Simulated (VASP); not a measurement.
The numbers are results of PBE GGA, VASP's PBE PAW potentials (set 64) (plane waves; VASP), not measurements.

Input for VASP

### KPOINTS
```
Automatic mesh
0
Gamma
8 8 8
0 0 0
```

### INCAR
```
# general
SYSTEM  = SrS
PREC    = Accurate
ENCUT   = 480
LREAL   = .FALSE.
LASPH   = .TRUE.   # aspherical one-centre terms

# electronic loop
EDIFF   = 1E-7   # SCF stop (eV)
NELM    = 100
ALGO    = Normal   # blocked Davidson
LMAXMIX = 4

# smearing
ISMEAR  = 0   # Gaussian
SIGMA   = 0.05   # width (eV)

# functional
GGA     = PE   # PBE

# ions
ISIF    = 2   # forces and stress, cell fixed

# output
LWAVE   = .FALSE.
LCHARG  = .FALSE.
```

File POSCAR:
```
SrS
1
    0.0454675512     3.0311700771     3.0311700771
    3.0311700771     0.0454675512     3.0311700771
    3.0766376283     3.0766376283     0.0000000000
Sr S
1 1
Direct
  0.0000000000   0.0000000000   0.0000000000
  0.5000000000   0.5000000000   0.5000000000
```

POTCAR, in this order: Sr_sv S (PBE.64 set). Program: vasp_std.

Output of the run:

**OSZICAR**
```
       N       E                     dE             d eps       ncg     rms          rms(c)
DAV:   1     0.713744492632E+02    0.71374E+02   -0.73903E+03  2280   0.114E+03
DAV:   2    -0.616874771616E+01   -0.77543E+02   -0.71583E+02  2964   0.210E+02
DAV:   3    -0.102818564251E+02   -0.41131E+01   -0.40847E+01  3048   0.463E+01
DAV:   4    -0.104571996115E+02   -0.17534E+00   -0.17522E+00  3600   0.866E+00
DAV:   5    -0.104588080194E+02   -0.16084E-02   -0.16083E-02  3012   0.941E-01    0.153E+01
DAV:   6    -0.100498044030E+02    0.40900E+00   -0.95483E-01  2756   0.513E+00    0.105E+01
DAV:   7    -0.100553766445E+02   -0.55722E-02   -0.34424E-01  3516   0.366E+00    0.374E+00
DAV:   8    -0.100574038066E+02   -0.20272E-02   -0.49423E-02  2772   0.139E+00    0.618E-01
DAV:   9    -0.100572597178E+02    0.14409E-03   -0.25145E-03  2972   0.346E-01    0.205E-01
DAV:  10    -0.100578496519E+02   -0.58993E-03   -0.61475E-04  2824   0.180E-01    0.382E-02
DAV:  11    -0.100578920428E+02   -0.42391E-04   -0.69518E-05  2860   0.594E-02    0.194E-02
DAV:  12    -0.100579005031E+02   -0.84602E-05   -0.13618E-05  2908   0.293E-02    0.199E-02
DAV:  13    -0.100579006789E+02   -0.17588E-06   -0.85292E-07  3660   0.525E-03    0.115E-02
DAV:  14    -0.100579004469E+02    0.23204E-06   -0.31610E-07  2904   0.338E-03    0.508E-03
DAV:  15    -0.100579003741E+02    0.72837E-07   -0.92628E-08  2216   0.209E-03
   1 F= -.10057900E+02 E0= -.10057900E+02  d E =-.299303E-22
```

OUTCAR:
```
------------------------ aborting loop because EDIFF is reached ----------------------------------------
  FORCE on cell =-STRESS in cart. coord.  units (eV):
  Direction    XX          YY          ZZ          XY          YZ          ZX
  --------------------------------------------------------------------------------------
  Total        0.0011032      0.0011032     -0.0090092     -0.2721016      0.0000000      0.0000000
  in kB        0.0317385      0.0317385     -0.2591985     -7.8284995      0.0000000      0.0000000
  external PRESSURE =      -0.0652405 kB  Pullay stress =       0.0000000 kB
  volume of cell :       55.69
      direct lattice vectors                 reciprocal lattice vectors
     0.045467551  3.031170077  3.031170077    -0.167464774  0.167464774  0.164952803
     3.031170077  0.045467551  3.031170077     0.167464774 -0.167464774  0.164952803
     3.076637628  3.076637628  0.000000000     0.162515077  0.162515077 -0.164952803
 POSITION                                       TOTAL-FORCE (eV/Angst)
 -----------------------------------------------------------------------------------
      0.00000      0.00000      0.00000        -0.000000      0.000000      0.000000
      3.07664      3.07664      3.03117         0.000000     -0.000000      0.000000
 -----------------------------------------------------------------------------------
    total drift:                                0.000000     -0.000000     -0.000000
  FREE ENERGIE OF THE ION-ELECTRON SYSTEM (eV)
  ---------------------------------------------------
  free  energy   TOTEN  =       -10.0579003741 eV

  energy  without entropy=      -10.0579003741  energy(sigma->0) =      -10.05790037
```
(Selected blocks of OUTCAR.)

The compound is SrS in the rock salt structure. This cell was strained or had an atom moved on purpose.
